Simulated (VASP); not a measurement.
These are PBEsol GGA, VASP's PBE PAW potentials (set 64) (plane waves; VASP 6.6.1) values and carry that method's errors.

VASP ran on this input.

**INCAR**
```
SYSTEM = TiS2
PREC = Accurate
ENCUT = 480
EDIFF = 1E-7
NELM = 100
ALGO = Normal
LREAL = .FALSE.
LASPH = .TRUE.
ISMEAR = 1
SIGMA = 0.1
GGA = PS
LMAXMIX = 4
LWAVE = .FALSE.
LCHARG = .FALSE.
ISIF = 2
```

KPOINTS:
```
Automatic mesh
0
Gamma
10 10 6
0 0 0
```

File POSCAR:
```
TiS2
1
    1.6723090741    -2.8965246339     0.0000000000
    1.6723090741     2.8965246339    -0.0000000000
    0.0000000000    -0.0000000000     5.6073150330
Ti S
1 2
Direct
  0.0000000000   0.0000000000   0.0000000000
  0.3333330000   0.6666670000   0.2906987614
  0.6666670000   0.3333330000   0.7449689332
```

POTCAR, in this order: Ti_sv S (PBE.64 set). Program: vasp_std.

Without a dispersion term in the relaxation, distances and binding between the weakly bound layers, chains or molecules are unreliable, and so is what depends on them.

Task: Estimate the energy per atom (σ→0), pressure, largest force, band gap (on the k-mesh).

Result: 
| Quantity | Result |
|---|---|
| energy per atom (σ→0) | -6.980 eV/atom |
| band gap (on the k-mesh) | none (metal, semimetal or under 0.01 eV) |
| pressure | -5.68 GPa |
| largest force | 1.882 eV/Å |

**OSZICAR**
```
...
DAV:  11    -0.209401882163E+02    0.34622E-03   -0.25064E-02  3040   0.110E+00    0.198E-01
DAV:  12    -0.209396662757E+02    0.52194E-03   -0.23044E-03  2984   0.322E-01    0.758E-02
DAV:  13    -0.209396245578E+02    0.41718E-04   -0.38628E-04  3408   0.122E-01    0.155E-02
DAV:  14    -0.209396252496E+02   -0.69180E-06   -0.16452E-05  2584   0.288E-02    0.186E-02
DAV:  15    -0.209396255236E+02   -0.27405E-06   -0.96892E-07  3176   0.757E-03    0.864E-03
DAV:  16    -0.209396253536E+02    0.17004E-06   -0.34143E-06  2992   0.149E-02    0.188E-03
DAV:  17    -0.209396254427E+02   -0.89097E-07   -0.36994E-07  2000   0.527E-03
   1 F= -.20939625E+02 E0= -.20939569E+02  d E =-.167934E-03
```

The compound is TiS2 in the 1T layered structure. This cell was strained or had an atom moved on purpose.
